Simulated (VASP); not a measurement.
ZrS (relaxed from the wurtzite structure, space group P6_3mc): computed properties

Computed with PBEsol GGA, VASP's PBE PAW potentials (set 64) (plane waves; VASP 6.6.1).

```yaml
space_group: P6_3mc (186)
cell: a = b = 3.4567 Å, c = 8.0534 Å, α = β = 90.00°, γ = 120.00°
volume_per_atom: 20.83 Å³/atom
band gap (over mesh and band path): 0.05 eV
smallest direct gap (over mesh and band path): 0.13 eV
band_edge_character: indirect, K-Γ at 0.67 to M-K at 0.67
density: 4.91 g/cm³
```

```xyz
4
Lattice="3.4567 0.0000 0.0000 -1.7283 2.9936 0.0000 0.0000 0.0000 8.0534" Properties=species:S:1:pos:R:3 pbc="T T T"
Zr     0.0000     1.9957     0.2725
Zr     1.7283     0.9979     4.2992
S      0.0000     1.9957     2.7475
S      1.7283     0.9979     6.7743
```

The structure was generated: ZrS was put into the wurtzite type (P6_3mc), which need not be its known phase. It was relaxed first, which changed the volume by -38 %. Symmetry was kept, so distortions that lower it aren't found.
